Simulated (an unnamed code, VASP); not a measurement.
# LaSb: VASP beside the unnamed code, part 2 of 2

Wanted: the spread between two codes on one cell, functional and k mesh. The cell is generated by rule, not measured, and may not be a known phase. The cell is taken from a series of runs on this material, whose earlier steps may have relaxed, scaled, displaced or heated it; both programs get it as it stands.

VASP 6.6.1 and the unnamed code.

So far: The structure; VASP: relaxation of cell and atoms, PBEsol.

The structure was built from a prototype and need not be the compound's stable phase.

### Step 3. The unnamed code: relaxation of cell and atoms, PBEsol

Level of this step: the unnamed code beside VASP: Kohn-Sham DFT, plane waves, PBEsol (unnamed code).

Unnamed-code runs on norm-conserving files, of PseudoDojo where its log says so.

The same cell, functional, mesh and smearing now go to the unnamed code, which takes its cutoff from its data sets.

input.yaml reads:

```yaml
crystal:
  lattice:
    - [5.4826545373, 0.0, 0.0]
    - [-2.7413272687, 4.7481181095, 0.0]
    - [0.0, 0.0, 6.3951455811]
  atoms:
    - { symbol: La, position: [0.3333333333, 0.6666666667, 0.25] }
    - { symbol: La, position: [0.6666666667, 0.3333333333, 0.75] }
    - { symbol: Sb, position: [0.6666666667, 0.3333333333, 0.25] }
    - { symbol: Sb, position: [0.3333333333, 0.6666666667, 0.75] }
kpoints:
  mp_grid: { grid: [9, 9, 8] }
hamiltonian:
  xc: pbesol
  pseudopotentials: { kind: nc }
scf:
  occupations: { method: gaussian, width: 0.1 }
output:
  forces: true
  stress: true
  eigenvalues: true
  write_density: true
  write_potential: true
  elf: true
  volumetric_format: npy
relax:
  adjacent_minimum: "off"
  f_tol: 0.005
  max_steps: 80
  cell: { stress_tol: 0.05 }
```

Command:

```sh
> dft run input.yaml --threads 4 --pin off --max-ram 7168MiB --backend cpu --events-out ev --progress --plain --runs-dir out
```

Numbers of over 12 decimals in the logs are rounded to 6 here.

Output:

```text
Engine: dft, aarch64-unknown-linux-gnu
Pseudopotentials: kind: nc
Pseudopotential: La, nc, valence charge 11, recommended cutoff 1496.626244 eV (normal), La.nc.paw (PseudoDojo's, or run here from an input of PseudoDojo's: the run reads no file of this project's for it)
Pseudopotential: Sb, nc, valence charge 15, recommended cutoff 1088.45545 eV (normal), Sb.nc.paw (PseudoDojo's, or run here from an input of PseudoDojo's: the run reads no file of this project's for it)
Functional definition: PBEsol
  exchange = pbesol_x
  correlation = pbesol_c
Crystal: 4 atoms, lattice volume = 166.480 Å³
Basis set: ecut = 1496.626244 eV, 21893 PW (Γ), exchange–correlation on 144×144×162 points (8 copies of the dense FFT grid, shifted against one another)
Bands: 32, of which v1, the nominal top of the filled ones, is band 26 counted from 1 (25 counted from 0)
Symmetry: 24 space group operations
Space group: P63/mmc (ITA 194), of the structure as read, at distance tolerance 5.5e-5 Å
k-points: 60 of 648
Non-local potential: La, projectors of the file, l = 0: 2, l = 1: 2, l = 2: 2, l = 3: 2
Non-local potential: Sb, projectors of the file, l = 0: 2, l = 1: 2, l = 2: 2, l = 3: 2
Initial density: superposition of atomic densities (chi_scale 0.1, normalization cell, long waves kept (reshape's long-wave potential 0.00 eV rms))
Initial wavefunctions: pseudopotential atomic-orbital guess
Functional: x = pbesol(κ = 0.804, μ = 0.123457), c = pbesol(β = 0.046)
SCF iter   1: F=—  HF=-6855.679024 eV  |F-HF|=—  |Δ(HF+E_count)|=         —  Δρ=3.99e-2  dr2=4.90e0  ethr=3.10e-3  ⟨swp⟩=20.0  Hψ=18966  notcnv=0
preconditioner: auto → Kerker (q_TF=auto, 2.247 Å⁻¹)  [metal: Δε(μ)=0.073 eV  Ē_g=3.440 eV  σ=0.100 eV  W_gap=0.39  n_scr=22 (ndim 8)  ℏωp=11.5 eV  f_vac=0.015  D(μ)=0.21/eV (n_scr^D=0)]
SCF iter   2: F=—  HF=-6854.574937 eV  |F-HF|=—  |Δ(HF+E_count)|=    1.10e0  Δρ=1.78e-2  dr2=1.03e0  ethr=3.10e-3  ⟨swp⟩=7.1  Hψ=5201  notcnv=0  defer=76
SCF iter   3: F=—  HF=-6854.320685 eV  |F-HF|=—  |Δ(HF+E_count)|=   2.54e-1  Δρ=6.64e-3  dr2=2.33e-1  ethr=1.98e-3  ⟨swp⟩=5.8  Hψ=4202  notcnv=0  defer=74
SCF iter   4: F=—  HF=-6854.272490 eV  |F-HF|=—  |Δ(HF+E_count)|=   4.82e-2  Δρ=2.76e-3  dr2=5.31e-2  ethr=4.47e-4  ⟨swp⟩=5.7  Hψ=3499  notcnv=0  defer=122
SCF iter   5: F=—  HF=-6854.265876 eV  |F-HF|=—  |Δ(HF+E_count)|=   6.61e-3  Δρ=1.17e-3  dr2=4.73e-3  ethr=1.02e-4  ⟨swp⟩=3.0  Hψ=2517  notcnv=0  defer=77
SCF iter   6: F=—  HF=-6854.269962 eV  |F-HF|=—  |Δ(HF+E_count)|=   4.09e-3  Δρ=3.46e-4  dr2=3.32e-4  ethr=9.10e-6  ⟨swp⟩=4.4  Hψ=3111  notcnv=0  defer=74
SCF iter   7: F=—  HF=-6854.270627 eV  |F-HF|=—  |Δ(HF+E_count)|=   6.65e-4  Δρ=9.10e-5  dr2=1.56e-5  ethr=6.39e-7  ⟨swp⟩=3.6  Hψ=3061  notcnv=0  defer=74
SCF iter   8: F=—  HF=-6854.270703 eV  |F-HF|=—  |Δ(HF+E_count)|=   7.66e-5  Δρ=2.09e-5  dr2=6.61e-7  ethr=3.00e-8  ⟨swp⟩=5.3  Hψ=4785  notcnv=0  defer=74
SCF iter   9: F=-6854.270704 eV  HF=-6854.270704 eV  |F-HF|=5.39e-8  |Δ(HF+E_count)|=   7.75e-7  Δρ=4.24e-6  dr2=4.12e-8  ethr=1.92e-10  ⟨swp⟩=140.4  Hψ=57780  notcnv=0
SCF 1 converged in 9 iterations: F = -6854.270704 eV  dr2 = 4.12e-8
relax step   1: F+E_penalty+E_count = -6854.27070412 eV  Δ(F+E_penalty+E_count) = +0.000e0 eV  max|allowed force component| = 1.850e-16 eV/Å  Δτ_max = 0.0000 Å  P = -0.029 GPa  Ω = 166.480 Å³  (9 SCF iters, dr2 threshold 1.00e-7 eV, accepted)
Initial density: handed on by an earlier stage of this run
Initial wavefunctions: pseudopotential atomic-orbital guess (no wavefunctions were taken with the density)
iter 1 solved again at ethr=5.27e-6 eV; its pass at ethr=3.10e-3 eV (dr2=2.74e-3 eV) is discarded
SCF iter   1: F=—  HF=-6854.270618 eV  |F-HF|=—  |Δ(HF+E_count)|=         —  Δρ=2.30e-5  dr2=1.21e-6  ethr=5.27e-6  ⟨swp⟩=31.4  Hψ=38483  notcnv=25  defer=3
eigensolver tolerance schedule: the retry pair's looser diagonalisation over-reported the residual by 2263.86 of it (diagonalisation noise at an unbounded share of the residual, at the tolerance the schedule requests for it); recorded, not acted on — ethr = c·dr2/N_el stays at c = 1.0e-1
preconditioner: auto → Kerker (q_TF=auto, 2.247 Å⁻¹)  [metal: Δε(μ)=0.106 eV  Ē_g=4.700 eV  σ=0.100 eV  W_gap=0.48  n_scr=22 (ndim 8)  ℏωp=11.5 eV  f_vac=0.100  D(μ)=0.21/eV (n_scr^D=0)]
SCF iter   2: F=—  HF=-6854.270704 eV  |F-HF|=—  |Δ(HF+E_count)|=   8.60e-5  Δρ=1.26e-5  dr2=2.94e-7  ethr=2.33e-9  ⟨swp⟩=8.0  Hψ=7394  notcnv=0  defer=1
SCF iter   3: F=—  HF=-6854.270704 eV  |F-HF|=—  |Δ(HF+E_count)|=   4.75e-8  Δρ=8.07e-6  dr2=1.25e-7  ethr=5.66e-10  ⟨swp⟩=2.3  Hψ=2542  notcnv=0  defer=1
SCF iter   4: F=—  HF=-6854.270704 eV  |F-HF|=—  |Δ(HF+E_count)|=   2.08e-9  Δρ=4.17e-6  dr2=3.17e-8  ethr=2.40e-10  ⟨swp⟩=3.8  Hψ=3840  notcnv=0  defer=1
SCF iter   5: F=—  HF=-6854.270704 eV  |F-HF|=—  |Δ(HF+E_count)|=   3.03e-9  Δρ=3.58e-6  dr2=2.56e-8  ethr=6.09e-11  ⟨swp⟩=2.3  Hψ=2084  notcnv=0  defer=1
SCF iter   6: F=—  HF=-6854.270704 eV  |F-HF|=—  |Δ(HF+E_count)|=   4.97e-9  Δρ=2.19e-6  dr2=1.04e-8  ethr=4.92e-11  ⟨swp⟩=1.9  Hψ=2007  notcnv=0  defer=1
SCF iter   7: F=—  HF=-6854.270704 eV  |F-HF|=—  |Δ(HF+E_count)|=   2.14e-9  Δρ=1.35e-6  dr2=3.84e-9  ethr=2.00e-11  ⟨swp⟩=2.2  Hψ=2086  notcnv=0  defer=1
SCF iter   8: F=—  HF=-6854.270704 eV  |F-HF|=—  |Δ(HF+E_count)|=   1.12e-9  Δρ=2.55e-7  dr2=1.28e-10  ethr=7.39e-12  ⟨swp⟩=3.2  Hψ=3611  notcnv=0  defer=1
SCF iter   9: F=-6854.270704 eV  HF=-6854.270704 eV  |F-HF|=1.09e-11  |Δ(HF+E_count)|=  6.73e-11  Δρ=7.43e-8  dr2=1.65e-11  ethr=1.00e-12  ⟨swp⟩=120.4  Hψ=42919  notcnv=0
SCF 2 converged in 9 iterations: F = -6854.270704 eV  dr2 = 1.65e-11
relax step   2: F+E_penalty+E_count = -6854.27070413 eV  Δ(F+E_penalty+E_count) = -1.294e-8 eV  max|allowed force component| = 1.804e-16 eV/Å  Δτ_max = 0.0000 Å  P = -0.029 GPa  Ω = 166.480 Å³  stress off target by 3.42e-2 GPa  SCF on the basis re-selected at this cell (its energy is not comparable with the rows above)  (9 SCF iters)
basis re-selected at this cell: Δ(F+E_penalty+E_count) = -1.294e-8 eV, ΔP = -0.000 GPa vs the last step (what re-selecting the basis moved, of the pressure what is left beyond the Pulay correction that the steps carried, after the strain that the cell walked since its last selection, with what the two solves' SCF thresholds leave and, on support functions, any second-order correction that the steps lacked; it is no m [...]
SCF converged after 9 iterations
Free energy (F): -6854.270704 eV
Harris-Foulkes:  -6854.270704 eV  (|F-HF|=1.09e-11)
Internal energy: -6854.269666 eV  (E = F + TS)
E sigma→0 (E₀):  -6854.270185 eV
Entropy (-TS):   -0.001038 eV (-0.260 meV/atom)
Fermi energy:    7.521613 eV
--- Per-component energies (eV) ---
  E_band       = -543.029145
  E_kinetic    = 3354.775356
  E_local      = -4210.546146  (includes V_loc(G=0)·N_el)
  E_nonlocal   = -2387.239779
  E_hartree    = 1895.839148
  E_xc         = -1675.451918
  E_vxc        = -1091.696919  (∫ρ·V_xc dr)
  E_ewald      = -3831.646326
  E_smearing   = -0.001038  (= −TS)
  E_closure    = 0.000000  (closes the sum)
  Σ components = -6854.270704   (vs F -6854.270704, Δ=0.00e0)
--- Forces (eV/Å), atoms counted from 1 ---
  atom   1  La    -0.00000000    -0.00000000     0.00000000
  atom   2  La     0.00000000     0.00000000     0.00000000
  atom   3  Sb     0.00000000     0.00000000     0.00000000
  atom   4  Sb    -0.00000000    -0.00000000     0.00000000
  max |Σ_I F_I| component: 1.34e-16 eV/Å
--- Stress (GPa, compression-positive) ---
       -0.034207      -0.000000       0.000000
        0.000000      -0.034207       0.000000
        0.000000       0.000000      -0.017292
  P = ⅓ Tr σ = -0.0286 GPa (-0.286 kbar)
--- Band table (eV; the first three rows and the last of 60) ---
  k-point 0: bands = [... 22 lower, 5.9575, 5.9575, 6.3139, 7.6633, 8.3100, 8.3100, 8.7858, 9.2829, ... 2 higher]
  k-point 1: bands = [... 22 lower, 5.9167, 5.9167, 6.1215, 7.2355, 8.4257, 8.4257, 8.8155, 9.2902, ... 2 higher]
  k-point 2: bands = [... 22 lower, 5.8250, 5.8295, 5.8295, 6.4443, 8.7086, 8.7086, 8.8979, 9.2941, ... 2 higher]
  k-point 59: bands = [... 22 lower, 6.2023, 6.2023, 6.2432, 6.2432, 8.6432, 8.6432, 9.1606, 9.1606, ... 2 higher]
--- Relaxed structure (1 steps of the walk, 1 accepted, 1 SCFs on fresh bases) ---
  F+E_penalty+E_count = -6854.27070413 eV   max|allowed force component| = 1.804e-16 eV/Å   (the final SCF, on the basis selected at the relaxed cell)
  cell:  # Å, volume = 166.4803 Å³
    - [5.482655, 2.8867512370814685e-11, 0.0]
    - [-2.741327, 4.748118, 0.0]
    - [0.0, 0.0, 6.3951455811]
  atoms:
    - { symbol: La, position: [0.333333, 0.666667, 0.25] }
    - { symbol: La, position: [0.666667, 0.333333, 0.750000] }
    - { symbol: Sb, position: [0.666667, 0.333333, 0.25] }
    - { symbol: Sb, position: [0.333333, 0.666667, 0.750000] }
```

Run time: 2.2 min. Hardware: 4 threads of Arm Neoverse V2, shared host; peak memory 2.2 GiB.

In the SCF lines HF is the Harris–Foulkes energy and dr2 the Hartree energy of the density residual, in eV; the loop may stop once dr2 is under the threshold and the program's other checks hold. Hψ counts applications of the Hamiltonian.

### Step 4. Comparison

Known differences besides the potentials themselves: the data sets hold 52 valence electrons in the unnamed code (on norm-conserving files, of PseudoDojo where its log says so) and 32 in VASP; the cutoff is 1496.63 eV in the unnamed code and 500 eV in VASP; the unnamed code adds a Pulay correction to the stress that steers its cell, VASP none. Total energies have different zeros and are not compared.

Compared:

```
                                         quantity  unnamed   VASP  difference
                                      volume (Å³)  166.48  166.56     -0.05 %
edge a after relaxation, in the typed setting (Å)   5.483   5.483     -0.01 %
edge c after relaxation, in the typed setting (Å)   6.395   6.397     -0.03 %
```

### Step 5. Summary of results

| Property | Result |
| --- | --- |
| difference in volume (relaxation of cell and atoms, PBEsol) | -0.045 % |

**Reading.** The difference in volume is -0.045 % (relaxation of cell and atoms, PBEsol), within the 1.2 % picked in this series as the mark of a large difference, as far as the stopping tolerances let one tell. The data sets hold unlike numbers of valence electrons (52 in the unnamed code and 32 in VASP), so part of the differences may come from the potentials. 1 further pair of this series is not shown here. How closely two codes agree says nothing of how well the functional describes the real material.

[Lines on the potential files, build, host, timing and source positions are cut from VASP's logs without a mark.]

[Logs are printed without paths, hosts, clocks, repeated set-up lines and the standing remarks that a program may print on its own settings, such as how far it seeks lower states.]

[Hosts, paths, dates, database ids (printed as entryN), source tags and the programs' standing remarks are cut or masked in the printed files.]

[VASP runs that did not converge can be left out without a line of their own.]
